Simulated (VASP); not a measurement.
# Te3As2 (P6/mmm) in VASP: notebook

Te3As2 is run at these levels: PBE; tasks: single point, relaxation of cell and atoms.

Program: VASP 6.6.1. These are calculated values, not measurements. Logs are shortened: lines on timing, memory, paths and dates and some standing lists are left out, and cuts for length are marked.

### Step 1. The cell of the first run

Symmetry: P6/mmm, No. 191, hexagonal system. The conventional cell has a = 9.999 Å, b = 9.999 Å, c = 2.865 Å, α = 90.00°, β = 90.00°, γ = 120.00°. Te (site symmetry mmm) has 2 Te at 2.86 Å and 2 As at 2.89 Å within 3.8 Å. Within 3.8 Å of As (site symmetry -6m2) lie 2 As at 2.86 Å and 3 Te at 2.89 Å.

The cell was generated, and may not be a known phase.

### Step 2. Single point, PBE

INCAR reads:

```
SYSTEM = Te3As2
PREC = Accurate ; ENCUT = 500
EDIFF = 1E-6 ; ISMEAR = 0
SIGMA = 0.1 ; LREAL = .FALSE.
LASPH = .TRUE. ; NELM = 120
ALGO = Normal ; ISIF = 2
LWAVE = .FALSE. ; LCHARG = .FALSE.
GGA = PE ; NBANDS = 22
GGA_COMPAT = .FALSE.
```

KPOINTS reads:

```
Automatic mesh
0
G
  3 3 6
  0 0 0
```

POSCAR reads:

```
Te3As2
1.0
    9.9985851576      0.0000000000      0.0000000000
   -4.9992925788      8.6590287484      0.0000000000
    0.0000000000      0.0000000000      2.8648813745
Te As
3 2
Direct
    0.5000000000      0.0000000000      0.0000000000
    0.0000000000      0.5000000000      0.0000000000
    0.5000000000      0.5000000000      0.0000000000
    0.3333333333      0.6666666667      0.0000000000
    0.6666666667      0.3333333333      0.0000000000
```

Potentials or basis: VASP PAW PBE potentials, release 64 (Te, As).

On the command line:

```bash
$ cat potpaw_PBE.64/Te/POTCAR potpaw_PBE.64/As/POTCAR > POTCAR
$ mpirun -np 1 vasp_std > vasp.out
```

OUTCAR:

```text
SYSTEM = Te3As2
   PREC = Accurate
   ENCUT = 500
   EDIFF = 1E-6
   ISMEAR = 0
   LREAL = .FALSE.
   LASPH = .TRUE.
   NELM = 120
   ISIF = 2
   GGA = PE

 ion  position               nearest neighbor table
   1  0.500  0.000  0.000-   4 2.89   5 2.89
   2  0.000  0.500  0.000-   4 2.89   5 2.89
   3  0.500  0.500  0.000-   4 2.89   5 2.89
   4  0.333  0.667  0.000-   2 2.89   1 2.89   3 2.89
   5  0.667  0.333  0.000-   2 2.89   1 2.89   3 2.89

  LATTYP: Found a hexagonal cell.
 ALAT       =     9.9985851576
 C/A-ratio  =     0.2865286767

  Lattice vectors:

 A1 = (   9.9985851576,   0.0000000000,   0.0000000000)
 A2 = (  -4.9992925788,   8.6590287484,   0.0000000000)
 A3 = (   0.0000000000,   0.0000000000,   2.8648813745)

Analysis of symmetry for initial positions (statically):
=====================================================================
 Subroutine PRICEL returns:
 Original cell was already a primitive cell.

 Routine SETGRP: Setting up the symmetry group for a
 hexagonal supercell.

 Subroutine GETGRP returns: Found 24 space group operations
 (whereof 24 operations were pure point group operations)
 out of a pool of 24 trial point group operations.

The static configuration has the point symmetry D_6h.

Analysis of symmetry for dynamics (positions and initial velocities):
=====================================================================
 Subroutine PRICEL returns:
 Original cell was already a primitive cell.

 Routine SETGRP: Setting up the symmetry group for a
 hexagonal supercell.

 Subroutine GETGRP returns: Found 24 space group operations
 (whereof 24 operations were pure point group operations)
 out of a pool of 24 trial point group operations.

The dynamic configuration has the point symmetry D_6h.

 Subroutine INISYM returns: Found 24 space group operations
 (whereof 24 operations are pure point group operations),
 and found     1 'primitive' translations

----------------------------------------------------------------------------------------

                                     Primitive cell

  volume of cell :     248.0358

  direct lattice vectors                    reciprocal lattice vectors
     9.998585158  0.000000000  0.000000000     0.100014150  0.057743197  0.000000000
    -4.999292579  8.659028748  0.000000000     0.000000000  0.115486393  0.000000000
     0.000000000  0.000000000  2.864881374     0.000000000  0.000000000  0.349054592

  length of vectors
     9.998585158  9.998585158  2.864881374     0.115486393  0.115486393  0.349054592

  position of ions in fractional coordinates (direct lattice)
     0.500000000  0.000000000  0.000000000
     0.000000000  0.500000000  0.000000000
     0.500000000  0.500000000  0.000000000
     0.333333333  0.666666667  0.000000000
     0.666666667  0.333333333  0.000000000

  ion indices of the primitive-cell ions
   primitive index   ion index
                 1           1
                 2           2
                 3           3
                 4           4
                 5           5

----------------------------------------------------------------------------------------

 KPOINTS: Automatic mesh

Automatic generation of k-mesh.
 Grid dimensions read from file:
 generate k-points for:    3    3    6

 Generating k-lattice:

  Cartesian coordinates                     Fractional coordinates (reciprocal lattice)
     0.033338050  0.019247732  0.000000000     0.333333333  0.000000000  0.000000000
     0.000000000  0.038495464  0.000000000     0.000000000  0.333333333  0.000000000
     0.000000000  0.000000000  0.058175765     0.000000000  0.000000000  0.166666667

  Length of vectors
     0.038495464  0.038495464  0.058175765

  Shift w.r.t. Gamma in fractional coordinates (k-lattice)
     0.000000000  0.000000000  0.000000000

 Subroutine IBZKPT returns following result:
 ===========================================

 Found     12 irreducible k-points:

 Following reciprocal coordinates:
            Coordinates               Weight
  0.000000  0.000000  0.000000      1.000000
  0.333333 -0.000000  0.000000      6.000000
  0.333333  0.333333  0.000000      2.000000
  0.000000  0.000000  0.166667      2.000000
  0.333333 -0.000000  0.166667     12.000000
  0.333333  0.333333  0.166667      4.000000
  0.000000  0.000000  0.333333      2.000000
  0.333333 -0.000000  0.333333     12.000000
  0.333333  0.333333  0.333333      4.000000
  0.000000  0.000000  0.500000      1.000000
  0.333333 -0.000000  0.500000      6.000000
  0.333333  0.333333  0.500000      2.000000
   k-points           NKPTS =     12   k-points in BZ     NKDIM =     12   number of bands    NBANDS=     22
   number of dos      NEDOS =    301   number of ions     NIONS =      5
   total plane-waves  NPLWV = 153600
   dimension x,y,z NGX =    80 NGY =   80 NGZ =   24
   dimension x,y,z NGXF=   160 NGYF=  160 NGZF=   48
   ions per type =               3   2
   NGX,Y,Z   is equivalent  to a cutoff of  13.30, 13.30, 13.93 a.u.
   NGXF,Y,Z  is equivalent  to a cutoff of  26.60, 26.60, 27.85 a.u.
 SYSTEM =  Te3As2
   PREC   = accura    normal or accurate (medium, high low for compatibility)
   ISTART =      0    job   : 0-new  1-cont  2-samecut
   ICHARG =      2    charge: 1-file 2-atom 10-const
   ISPIN  =      1    spin polarized calculation?
   LNONCOLLINEAR =      F non collinear calculations
   LSORBIT =      F    spin-orbit coupling
   LASPH  =      T    aspherical Exc in radial PAW
   ENCUT  =  500.0 eV  36.75 Ry    6.06 a.u.  18.23 18.23  5.22*2*pi/ulx,y,z
   NELM   =    120;   NELMIN=  2; NELMDL= -5     # of ELM steps
   EDIFF  = 0.1E-05   stopping-criterion for ELM
   LREAL  =      F    real-space projection
   EDIFFG = 0.1E-04   stopping-criterion for IOM
   NSW    =      0    number of steps for IOM
   IBRION =     -1    ionic relax: 0-MD 1-quasi-New 2-CG
   NFREE  =      0    steps in history (QN), initial steepest desc. (CG)
   ISIF   =      2    stress and relaxation
   ISYM   =      2    0-nonsym 1-usesym 2-fastsym
   POTIM  = 0.5000    time-step for ionic-motion
   TEBEG  =    0.0;   TEEND  =   0.0 temperature during run
   PSTRESS=    0.0 pullay stress
   NELECT =      28.0000    total number of electrons
   NUPDOWN=      -1.0000    fix difference up-down
   EMIN   =  10.00;   EMAX   =-10.00  energy-range for DOS
   EFERMI =   0.00;   METHOD = LEGACY
   ISMEAR =     0;   SIGMA  =   0.10  broadening in eV -4-tet -1-fermi 0-gaus
   EFERMI_NEDOS =   21; number of points for ismear=-14 and -15
   IALGO  =     38    algorithm
   IMIX   =      4    mixing-type and parameters
     AMIX     =   0.40;   BMIX     =  1.00
     AMIX_MAG =   1.60;   BMIX_MAG =  1.00
  volume/ion in A,a.u.               =      49.61       334.77
  Fermi-wavevector in a.u.,A,eV,Ry     =   0.791206  1.495162  8.517334  0.626006
  Thomas-Fermi vector in A             =   1.896700
   LORBIT       =      0    0 simple, 1 ext, 2 COOP (PROOUT), +10 PAW based schemes
   GGA     = PE    functional components
   LHFCALC =     F    Hartree Fock is set to
   AEXX    =    0.0000 exact exchange contribution
   IVDW    =     0    specifies the selected vdW correction
   LEPSILON=     F    determine dielectric tensor
   LRPA    =     F    only Hartree local field effects (RPA)
 non-spin polarized calculation
 Gauss-broadening in eV      SIGMA  =   0.10
  energy-cutoff  :      500.00
  volume of cell :      248.04
 maximum number of plane-waves:      6328
 NGX is ok and might be reduce to    80
   NGX = 37   NGY = 37   NGZ = 11

 number of electron      28.0000001 magnetization

 Free energy of the ion-electron system (eV)
  ---------------------------------------------------
  ext. energy  EPLUGINS =         0.00000000
  ---------------------------------------------------
  free energy    TOTEN  =       -17.74839940 eV

  energy without entropy =      -17.72666921  energy(sigma->0) =      -17.73753431

 E-fermi :   1.3218     XC(G=0):  -6.3627

 val. band max:        1.3196720429   @ k =   0.3333  -0.0000   0.5000
 cond. band min:       1.3335669232   @ k =   0.3333  -0.0000   0.0000
 fundamental gap:      0.0138948803
 Fermi energy:         1.3217697555

 k-point     1 :       0.0000    0.0000    0.0000
  band No.  band energies     occupation
      1     -12.3586      2.00000
      2     -11.4494      2.00000
      3     -11.4494      2.00000
      4     -10.7851      2.00000
      5      -8.9871      2.00000
      6      -4.1485      2.00000
[... 14 lines left out ...]
     21       6.3468      0.00000
     22       6.3468      0.00000

 k-point     2 :       0.3333   -0.0000    0.0000
  band No.  band energies     occupation
      1     -12.2475      2.00000
      2     -11.8022      2.00000
      3     -11.4496      2.00000
      4     -10.2810      2.00000
      5      -9.3334      2.00000
      6      -4.1133      2.00000
[... 14 lines left out ...]
     21       6.3467      0.00000
     22       6.6829      0.00000

 k-point     3 :       0.3333    0.3333    0.0000
  band No.  band energies     occupation
      1     -12.0624      2.00000
      2     -12.0624      2.00000
      3     -11.4497      2.00000
      4      -9.7892      2.00000
      5      -9.7892      2.00000
      6      -4.0784      2.00000
[... 14 lines left out ...]
     21       6.3467      0.00000
     22       7.0882      0.00000
[... 176 lines left out ...]
 k-point    11 :       0.3333   -0.0000    0.5000
  band No.  band energies     occupation
      1      -9.3846      2.00000
      2      -8.8976      2.00000
      3      -8.2274      2.00000
      4      -7.4833      2.00000
      5      -6.4153      2.00000
      6      -4.8249      2.00000
[... 14 lines left out ...]
     21       5.3108      0.00000
     22       5.6915      0.00000

 k-point    12 :       0.3333    0.3333    0.5000
  band No.  band energies     occupation
      1      -9.1873      2.00000
      2      -9.1873      2.00000
      3      -8.2276      2.00000
      4      -6.9306      2.00000
      5      -6.9306      2.00000
      6      -4.6837      2.00000
[... 14 lines left out ...]
     21       5.3324      0.00000
     22       5.6601      0.00000

------------------------ aborting loop because EDIFF is reached ----------------------------------------

  FORCE on cell =-STRESS in cart. coord.  units (eV):
  Direction    XX          YY          ZZ          XY          YZ          ZX
  --------------------------------------------------------------------------------------
  -------------------------------------------------------------------------------------
  Total       -0.1467921     -0.1467921      0.3186705      0.0000000     -0.0000000      0.0000000
  in kB       -0.9481977     -0.9481977      2.0584395      0.0000000     -0.0000000      0.0000000
  external PRESSURE =       0.0540147 kB  Pullay stress =       0.0000000 kB

 VOLUME and BASIS-vectors are now :
 -----------------------------------------------------------------------------
  energy-cutoff  :      500.00
  volume of cell :      248.04
      direct lattice vectors                 reciprocal lattice vectors
     9.998585158  0.000000000  0.000000000     0.100014150  0.057743197  0.000000000
    -4.999292579  8.659028748  0.000000000     0.000000000  0.115486393  0.000000000
     0.000000000  0.000000000  2.864881374     0.000000000  0.000000000  0.349054592

 POSITION                                       TOTAL-FORCE (eV/Angst)
 -----------------------------------------------------------------------------------
      4.99929      0.00000      0.00000        -0.000000      0.000000      0.000000
     -2.49965      4.32951      0.00000        -0.000000      0.000000      0.000000
      2.49965      4.32951      0.00000        -0.000000      0.000000      0.000000
     -0.00000      5.77269      0.00000         0.000000      0.000000     -0.000000
      4.99929      2.88634      0.00000        -0.000000     -0.000000      0.000000
 -----------------------------------------------------------------------------------
    total drift:                               -0.000000      0.000000     -0.000000

  FREE ENERGIE OF THE ION-ELECTRON SYSTEM (eV)
  ---------------------------------------------------
  free  energy   TOTEN  =       -17.7483993981 eV

  energy  without entropy=      -17.7266692148  energy(sigma->0) =      -17.73753431
```

Wall time 67 s (1 thread of Intel Xeon (Emerald Rapids), shared host); peak memory 0.4 GiB.

Results:

```
Free energy            : -17.7484 eV
Pressure               : 0.0 GPa
Band gap on the k mesh : zero (bands 14 and 15 overlap by 3.49 eV)
```

Caveat: the k points lie up to 0.37 Å⁻¹ apart, too coarse for converged energies and pressures of a metal; spin-orbit coupling is left out, which moves the levels of the heavy elements.

### Step 3. Relaxation of cell and atoms, PBE

This run uses another cell than the first one, of 34.09 Å³/atom.

INCAR reads:

```
SYSTEM = Te3As2
  PREC = Accurate
  ENCUT = 500
  EDIFF = 1E-7
  ISMEAR = 0
  SIGMA = 0.1
  LREAL = .FALSE.
  LASPH = .TRUE.
  NELM = 120
  ALGO = Normal
  ISIF = 3
  LWAVE = .FALSE.
  LCHARG = .FALSE.
  GGA = PE
  IBRION = 2
  NSW = 90
  EDIFFG = -0.04
  GGA_COMPAT = .FALSE.
  NELMIN = 4
```

KPOINTS reads:

```
Automatic mesh
0
G
  3 3 4
  0 0 0
```

POSCAR reads:

```
Te3As2
1.0
    6.6175952700      0.0000000000      0.0000000000
   -3.3087976300      5.7310056200      0.0000000000
    0.0000000000      0.0000000000      4.4943005600
Te As
3 2
Direct
    0.5000000000      0.0000000000      0.0000000000
    0.0000000000      0.5000000000      0.0000000000
    0.5000000000      0.5000000000      0.0000000000
    0.3333333300      0.6666666700      0.0000000000
    0.6666666700      0.3333333300      0.0000000000
```

Potentials or basis: VASP PAW PBE potentials, release 64 (Te, As).

On the command line:

```bash
$ cat potpaw_PBE.64/Te/POTCAR potpaw_PBE.64/As/POTCAR > POTCAR
$ mpirun -np 1 vasp_std > vasp.out
```

It took 14 min on 1 thread of Intel Xeon (Emerald Rapids), shared host; peak memory 0.3 GiB.

It converged, with:

```
Free energy                           : -17.5251 eV
Relaxed volume                        : 47.95 Å³/atom
Relaxed cell                          : a = 9.448 Å, b = 9.448 Å, c = 3.101 Å, α = 90.00°, β = 90.00°, γ = 120.00°
Space group after relaxing (to 0.1 Å) : P6/mmm (No. 191)
Energy gained by relaxing             : 7269.5 meV/atom
Ionic steps                           : 21
Pressure after relaxing               : -0.1 GPa
Band gap on the k mesh                : zero (bands 14 and 15 overlap by 2.46 eV)
```

The path:
| step | energy change (eV) | largest force (eV/Å) | pressure (GPa) | volume (Å³) |
| --- | --- | --- | --- | --- |
| 1 | 0.0000 | 0.0000 | 93.29 | 170.45 |
| 2 | -22.1288 | 0.0000 | -1.54 | 1006.91 |
| 3 | -22.8305 | 0.0000 | -1.65 | 936.52 |
| 4 | -23.5301 | 0.0000 | -1.79 | 872.32 |
| 5 | -31.6188 | 0.0000 | -3.68 | 454.12 |
| 6 | -34.2940 | 0.0000 | 2.99 | 295.38 |
| 7 | -34.4433 | 0.0000 | -1.86 | 350.53 |
| 8 | -34.6623 | 0.0000 | -0.37 | 327.94 |
| 9 | -34.6668 | 0.0000 | -0.07 | 324.29 |
| 10 | -34.6691 | 0.0000 | -0.07 | 322.93 |
| 11 | -34.6772 | 0.0000 | -0.05 | 318.84 |
| 12 | -34.7056 | 0.0000 | -0.08 | 310.67 |
| 13 | -34.8425 | 0.0000 | -0.20 | 294.33 |
| 14 | -35.2629 | 0.0000 | -0.12 | 261.65 |
| 15 | -34.5890 | 0.0000 | 10.43 | 196.35 |
| 16 | -35.6673 | 0.0000 | 0.20 | 249.39 |
| 17 | -36.1959 | 0.0000 | 2.44 | 222.86 |
| 18 | -36.1955 | 0.0000 | 2.15 | 224.89 |
| 19 | -36.2265 | 0.0000 | 1.88 | 226.36 |
| 20 | -36.2977 | 0.0000 | 1.11 | 230.78 |
| 21 | -36.3474 | 0.0000 | -0.12 | 239.74 |

Final structure:
```xyz
5
Lattice="9.4476 0.0000 0.0000 -4.7238 8.1819 0.0000 0.0000 0.0000 3.1014" Properties=species:S:1:pos:R:3 pbc="T T T"
Te    4.7238    0.0000    0.0000
Te   -2.3619    4.0909    0.0000
Te    2.3619    4.0909    0.0000
As    0.0000    5.4546    0.0000
As    4.7238    2.7273    0.0000
```

Levels at points of the mesh, in eV from the Fermi level:
```tsv
k point	band 12	band 13	band 14	band 15	band 16	band 17
(0.00, 0.00, 0.00)	-0.90	0.09	2.01	3.10	3.57	3.57
(0.00, 0.00, 0.50)	-1.65	-0.35	-0.35	0.18	0.67	0.67
```

Caveat: the k points lie up to 0.51 Å⁻¹ apart in the final cell, too coarse for converged energies and pressures of a metal; the volume moved by over 15 % at a fixed basis, so the end points are rough; spin-orbit coupling is left out, which moves the levels of the heavy elements.

The gap in the log of VASP goes by the Fermi energy; the results here count the filled bands.